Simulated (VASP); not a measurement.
# Li (P4/mmm) in VASP: notebook

One crystal, Li, is run at these levels: PBEsol; tasks: single point, relaxation of cell and atoms.

All numbers are computed with VASP 6.6.1; they aren't measurements. Logs are shortened: lines on timing, memory, paths and dates and some standing lists are left out, and cuts for length are marked.

## (1) Starting point

The structure is tetragonal, space group P4/mmm (No. 123). The conventional cell has a = 3.845 Å, b = 3.845 Å, c = 2.197 Å, α = 90.00°, β = 90.00°, γ = 90.00°. Li (site symmetry mmm) has 4 Li at 1.92 to 2.20 Å as nearest neighbours. Li (site symmetry 4/mmm) is surrounded by 6 Li at 1.92 to 2.20 Å.

The cell was built by a generator and needn't be a form met in nature.

## (2) Single point, PBEsol

The input, INCAR:

```
SYSTEM = Li
ALGO = Normal
EDIFF = 1E-6
ENCUT = 520
GGA = PS
ISIF = 2
ISMEAR = -1
LASPH = .TRUE.
LCHARG = .FALSE.
LREAL = .FALSE.
LWAVE = .FALSE.
NBANDS = 12
NELM = 100
PREC = Accurate
SIGMA = 0.05
```

The input, KPOINTS:

```
k-points
0
G
  5 5 9
  0 0 0
```

The input, POSCAR:

```
Li
1.0
    3.8448459441      0.0000000000      0.0000000000
    0.0000000000      3.8448459441      0.0000000000
    0.0000000000      0.0000000000      2.1971004531
Li
3
Direct
    0.5000000000      0.0000000000      0.5000000000
    0.0000000000      0.5000000000      0.5000000000
    0.5000000000      0.5000000000      0.5000000000
```

Potentials or basis: VASP PAW PBE potentials, release 64 (Li_sv).

Command:

```console
$ cat potpaw_PBE.64/Li_sv/POTCAR > POTCAR
$ mpirun -np 1 vasp_std > vasp.out
```

OUTCAR:

```text
SYSTEM = Li
   EDIFF = 1E-6
   ENCUT = 520
   GGA = PS
   ISIF = 2
   ISMEAR = -1
   LASPH = .TRUE.
   LREAL = .FALSE.
   NELM = 100
   PREC = Accurate

 ion  position               nearest neighbor table
   1  0.500  0.000  0.500-   3 1.92   3 1.92
   2  0.000  0.500  0.500-   3 1.92   3 1.92
   3  0.500  0.500  0.500-   1 1.92   2 1.92   1 1.92   2 1.92

  LATTYP: Found a simple tetragonal cell.
 ALAT       =     3.8448459441
 C/A-ratio  =     0.5714404387

  Lattice vectors:

 A1 = (   3.8448459441,   0.0000000000,   0.0000000000)
 A2 = (   0.0000000000,   3.8448459441,   0.0000000000)
 A3 = (   0.0000000000,   0.0000000000,   2.1971004531)

Analysis of symmetry for initial positions (statically):
=====================================================================
 Subroutine PRICEL returns:
 Original cell was already a primitive cell.

 Routine SETGRP: Setting up the symmetry group for a
 simple tetragonal supercell.

 Subroutine GETGRP returns: Found 16 space group operations
 (whereof 16 operations were pure point group operations)
 out of a pool of 16 trial point group operations.

The static configuration has the point symmetry D_4h.

Analysis of symmetry for dynamics (positions and initial velocities):
=====================================================================
 Subroutine PRICEL returns:
 Original cell was already a primitive cell.

 Routine SETGRP: Setting up the symmetry group for a
 simple tetragonal supercell.

 Subroutine GETGRP returns: Found 16 space group operations
 (whereof 16 operations were pure point group operations)
 out of a pool of 16 trial point group operations.

The dynamic configuration has the point symmetry D_4h.

 Subroutine INISYM returns: Found 16 space group operations
 (whereof 16 operations are pure point group operations),
 and found     1 'primitive' translations

----------------------------------------------------------------------------------------

                                     Primitive cell

  volume of cell :      32.4794

  direct lattice vectors                    reciprocal lattice vectors
     3.844845944  0.000000000  0.000000000     0.260088444  0.000000000  0.000000000
     0.000000000  3.844845944  0.000000000     0.000000000  0.260088444  0.000000000
     0.000000000  0.000000000  2.197100453     0.000000000  0.000000000  0.455145325

  length of vectors
     3.844845944  3.844845944  2.197100453     0.260088444  0.260088444  0.455145325

  position of ions in fractional coordinates (direct lattice)
     0.500000000  0.000000000  0.500000000
     0.000000000  0.500000000  0.500000000
     0.500000000  0.500000000  0.500000000

  ion indices of the primitive-cell ions
   primitive index   ion index
                 1           1
                 2           2
                 3           3

----------------------------------------------------------------------------------------

 KPOINTS: k-points

Automatic generation of k-mesh.
 Grid dimensions read from file:
 generate k-points for:    5    5    9

 Generating k-lattice:

  Cartesian coordinates                     Fractional coordinates (reciprocal lattice)
     0.052017689  0.000000000  0.000000000     0.200000000  0.000000000  0.000000000
     0.000000000  0.052017689  0.000000000     0.000000000  0.200000000  0.000000000
     0.000000000  0.000000000  0.050571703     0.000000000  0.000000000  0.111111111

  Length of vectors
     0.052017689  0.052017689  0.050571703

  Shift w.r.t. Gamma in fractional coordinates (k-lattice)
     0.000000000  0.000000000  0.000000000

 Subroutine IBZKPT returns following result:
 ===========================================

 Found     30 irreducible k-points:

 Following reciprocal coordinates:
            Coordinates               Weight
  0.000000  0.000000  0.000000      1.000000
  0.200000  0.000000  0.000000      4.000000
  0.400000  0.000000  0.000000      4.000000
  0.200000  0.200000  0.000000      4.000000
  0.400000  0.200000  0.000000      8.000000
  0.400000  0.400000  0.000000      4.000000
[... 16 lines left out ...]
  0.400000  0.200000  0.333333     16.000000
  0.400000  0.400000  0.333333      8.000000
 [... further k-points ...]
   k-points           NKPTS =     30   k-points in BZ     NKDIM =     30   number of bands    NBANDS=     12
   number of dos      NEDOS =    301   number of ions     NIONS =      3
   total plane-waves  NPLWV =  14400
   dimension x,y,z NGX =    30 NGY =   30 NGZ =   16
   dimension x,y,z NGXF=    60 NGYF=   60 NGZF=   32
   ions per type =               3
   NGX,Y,Z   is equivalent  to a cutoff of  12.97, 12.97, 12.11 a.u.
   NGXF,Y,Z  is equivalent  to a cutoff of  25.94, 25.94, 24.21 a.u.
 SYSTEM =  Li
   PREC   = accura    normal or accurate (medium, high low for compatibility)
   ISTART =      0    job   : 0-new  1-cont  2-samecut
   ICHARG =      2    charge: 1-file 2-atom 10-const
   ISPIN  =      1    spin polarized calculation?
   LNONCOLLINEAR =      F non collinear calculations
   LSORBIT =      F    spin-orbit coupling
   LASPH  =      T    aspherical Exc in radial PAW
   ENCUT  =  520.0 eV  38.22 Ry    6.18 a.u.   7.15  7.15  4.09*2*pi/ulx,y,z
   NELM   =    100;   NELMIN=  2; NELMDL= -5     # of ELM steps
   EDIFF  = 0.1E-05   stopping-criterion for ELM
   LREAL  =      F    real-space projection
   EDIFFG = 0.1E-04   stopping-criterion for IOM
   NSW    =      0    number of steps for IOM
   IBRION =     -1    ionic relax: 0-MD 1-quasi-New 2-CG
   NFREE  =      0    steps in history (QN), initial steepest desc. (CG)
   ISIF   =      2    stress and relaxation
   ISYM   =      2    0-nonsym 1-usesym 2-fastsym
   POTIM  = 0.5000    time-step for ionic-motion
   TEBEG  =    0.0;   TEEND  =   0.0 temperature during run
   PSTRESS=    0.0 pullay stress
   NELECT =       9.0000    total number of electrons
   NUPDOWN=      -1.0000    fix difference up-down
   EMIN   =  10.00;   EMAX   =-10.00  energy-range for DOS
   EFERMI =   0.00;   METHOD = LEGACY
   ISMEAR =    -1;   SIGMA  =   0.05  broadening in eV -4-tet -1-fermi 0-gaus
   EFERMI_NEDOS =   21; number of points for ismear=-14 and -15
   IALGO  =     38    algorithm
   IMIX   =      4    mixing-type and parameters
     AMIX     =   0.40;   BMIX     =  1.00
     AMIX_MAG =   1.60;   BMIX_MAG =  1.00
  volume/ion in A,a.u.               =      10.83        73.06
  Fermi-wavevector in a.u.,A,eV,Ry     =   1.067300  2.016904 15.498787  1.139129
  Thomas-Fermi vector in A             =   2.202912
   LORBIT       =      0    0 simple, 1 ext, 2 COOP (PROOUT), +10 PAW based schemes
   GGA     = PS    functional components
   LHFCALC =     F    Hartree Fock is set to
   AEXX    =    0.0000 exact exchange contribution
   IVDW    =     0    specifies the selected vdW correction
   LEPSILON=     F    determine dielectric tensor
   LRPA    =     F    only Hartree local field effects (RPA)
 non-spin polarized calculation
  energy-cutoff  :      520.00
  volume of cell :       32.48
 maximum number of plane-waves:       885
 NGX is ok and might be reduce to    30
   NGX = 15   NGY = 15   NGZ =  9

 number of electron       9.0000022 magnetization

 Free energy of the ion-electron system (eV)
  ---------------------------------------------------
  ext. energy  EPLUGINS =         0.00000000
  ---------------------------------------------------
  free energy    TOTEN  =        -2.63736712 eV

  energy without entropy =       -2.63026356  energy(sigma->0) =       -2.63381534

 E-fermi :   2.9735     XC(G=0):  -8.6788

 val. band max:        2.7656799714   @ k =   0.4000   0.4000   0.3333
 cond. band min:       2.9907803273   @ k =   0.4000   0.4000   0.1111
 fundamental gap:      0.2251003559
 Fermi energy:         2.9735441781

 k-point     1 :       0.0000    0.0000    0.0000
  band No.  band energies     occupation
      1     -43.3864      2.00000
      2     -43.0293      2.00000
      3     -42.6918      2.00000
      4      -0.9753      2.00000
      5       2.7013      1.99141
      6       2.7013      1.99141
      7       9.2551      0.00000
      8      11.1353      0.00000
      9      12.1241      0.00000
     10      12.1241      0.00000
     11      14.8310      0.00000
     12      20.5551      0.00000

 k-point     2 :       0.2000    0.0000    0.0000
  band No.  band energies     occupation
      1     -43.3533      2.00000
      2     -43.0353      2.00000
      3     -42.7211      2.00000
      4      -0.7709      2.00000
      5       2.1274      2.00000
      6       3.0250      0.52640
      7       9.5286      0.00000
      8       9.7545      0.00000
      9      11.3913      0.00000
     10      12.8526      0.00000
     11      18.0618      0.00000
     12      20.8641      0.00000

 k-point     3 :       0.4000    0.0000    0.0000
  band No.  band energies     occupation
      1     -43.2875      2.00000
      2     -43.0532      2.00000
      3     -42.7728      2.00000
      4      -0.2222      2.00000
      5       1.0901      2.00000
      6       3.7931      0.00000
      7       7.4885      0.00000
      8       9.7326      0.00000
      9      11.6797      0.00000
     10      15.3121      0.00000
     11      19.3720      0.00000
     12      21.6095      0.00000

 k-point     4 :       0.2000    0.2000    0.0000
  band No.  band energies     occupation
      1     -43.3178      2.00000
      2     -43.0391      2.00000
      3     -42.7549      2.00000
      4      -0.5538      2.00000
      5       2.1791      2.00000
      6       2.7287      1.98517
      7       7.4382      0.00000
      8      11.7524      0.00000
      9      11.8165      0.00000
     10      13.1645      0.00000
     11      18.9142      0.00000
     12      21.1795      0.00000

 k-point     5 :       0.4000    0.2000    0.0000
  band No.  band energies     occupation
      1     -43.2445      2.00000
      2     -43.0531      2.00000
      3     -42.8175      2.00000
      4       0.0360      2.00000
      5       1.2949      2.00000
      6       3.3677      0.00075
      7       5.5929      0.00000
      8      12.2681      0.00000
      9      12.4535      0.00000
     10      15.4925      0.00000
     11      19.5027      0.00000
     12      21.4418      0.00000
[... 228 lines left out ...]
      1     -43.1443      2.00000
      2     -42.9308      2.00000
      3     -42.6645      2.00000
      4       1.5682      2.00000
      5       3.1366      0.07391
      6       6.9740      0.00000
      7       9.7638      0.00000
      8      10.7096      0.00000
      9      10.7904      0.00000
     10      11.8995      0.00000
     11      13.7374      0.00000
     12      18.2892      0.00000

 k-point    22 :       0.2000    0.2000    0.3333
  band No.  band energies     occupation
      1     -43.1720      2.00000
      2     -42.9191      2.00000
      3     -42.6473      2.00000
      4       0.9818      2.00000
      5       5.0073      0.00000
      6       5.3608      0.00000
      7       9.3850      0.00000
      8      10.2660      0.00000
      9      11.6094      0.00000
     10      12.2909      0.00000
     11      16.0649      0.00000
     12      17.0413      0.00000

 k-point    23 :       0.4000    0.2000    0.3333
  band No.  band energies     occupation
      1     -43.1044      2.00000
      2     -42.9308      2.00000
      3     -42.7060      2.00000
      4       1.8825      2.00000
      5       3.4543      0.00013
      6       6.0734      0.00000
      7       8.0915      0.00000
      8      11.0958      0.00000
      9      11.4241      0.00000
     10      12.0418      0.00000
     11      15.5896      0.00000
     12      17.7479      0.00000

 k-point    24 :       0.4000    0.4000    0.3333
  band No.  band energies     occupation
      1     -43.0097      2.00000
      2     -42.9324      2.00000
      3     -42.8020      2.00000
      4       2.7657      1.96918
      5       4.2009      0.00000
      6       4.6357      0.00000
      7       6.0974      0.00000
      8      11.4986      0.00000
      9      12.1279      0.00000
     10      12.4407      0.00000
     11      15.8556      0.00000
     12      17.7548      0.00000

 [... further k-points ...]
[... 5 lines left out ...]
  --------------------------------------------------------------------------------------
  -------------------------------------------------------------------------------------
  Total        6.0133011      6.0133011      6.0111419      0.0000000     -0.0000000      0.0000000
  in kB      296.6304506    296.6304506    296.5239414      0.0000000     -0.0000000      0.0000000
  external PRESSURE =     296.5949475 kB  Pullay stress =       0.0000000 kB

 VOLUME and BASIS-vectors are now :
 -----------------------------------------------------------------------------
  energy-cutoff  :      520.00
  volume of cell :       32.48
      direct lattice vectors                 reciprocal lattice vectors
     3.844845944  0.000000000  0.000000000     0.260088444  0.000000000  0.000000000
     0.000000000  3.844845944  0.000000000     0.000000000  0.260088444  0.000000000
     0.000000000  0.000000000  2.197100453     0.000000000  0.000000000  0.455145325

 POSITION                                       TOTAL-FORCE (eV/Angst)
 -----------------------------------------------------------------------------------
      1.92242      0.00000      1.09855         0.000000      0.000000      0.000000
      0.00000      1.92242      1.09855         0.000000      0.000000      0.000000
      1.92242      1.92242      1.09855         0.000000      0.000000      0.000000
 -----------------------------------------------------------------------------------
    total drift:                                0.000000      0.000000     -0.000000

  FREE ENERGIE OF THE ION-ELECTRON SYSTEM (eV)
  ---------------------------------------------------
  free  energy   TOTEN  =        -2.6373671225 eV

  energy  without entropy=       -2.6302635556  energy(sigma->0) =       -2.63381534
```

It took 6.8 s on 1 thread of AMD EPYC 7R43 (Zen 3), shared host; peak memory 0.09 GiB.

What came out:

* Free energy: -2.6374 eV
* Band gap on the k mesh: none (metal or under the smearing width)

Caveat: the cutoff is under 1.25 times the usual one of these potentials, so pressure, stress and relaxed cells hold a basis-set (Pulay) error; the pressure on the cell as given is tens of GPa; the PAW data sets were made with another functional, which shifts forces and pressure a little.

## (3) Single point, PBEsol

This run uses another cell than the first one, of 12.52 Å³/atom, 1.156 times its volume.

INCAR is that of step 2.

KPOINTS is that of step 2.

The input, POSCAR:

```
Li
1.0
    4.0508974320      0.0000000000      0.0000000000
    0.0000000000      4.0508974320      0.0000000000
    0.0000000000      0.0000000000      2.2880818707
Li
3
Direct
    0.5000000000      0.0000000000      0.5000000000
    0.0000000000      0.5000000000      0.5000000000
    0.5000000000      0.5000000000      0.5000000000
```

Potentials or basis: VASP PAW PBE potentials, release 64 (Li_sv).

Command:

```console
$ cat potpaw_PBE.64/Li_sv/POTCAR > POTCAR
$ mpirun -np 1 vasp_std > vasp.out
```

Run time: 8.5 s. Hardware: 1 thread of AMD EPYC 7R43 (Zen 3), shared host; peak memory 0.1 GiB.

Results (log left out):

| Quantity | Value |
| --- | --- |
| Free energy | -3.4190 eV |
| Band gap on the k mesh | none (metal or under the smearing width) |

Levels at points of the mesh, in eV from the Fermi level:
| k point | band 1 | band 2 | band 3 | band 4 | band 5 | band 6 | band 7 | band 8 |
| --- | --- | --- | --- | --- | --- | --- | --- | --- |
| (0.00, 0.00, 0.00) | -46.10 | -45.92 | -45.60 | -3.78 | -0.11 | -0.11 | 5.66 | 6.97 |

Caveat: the cutoff is under 1.25 times the usual one of these potentials, so pressure, stress and relaxed cells hold a basis-set (Pulay) error; the PAW data sets were made with another functional, which shifts forces and pressure a little.

(Continued in part 2 of 2.)
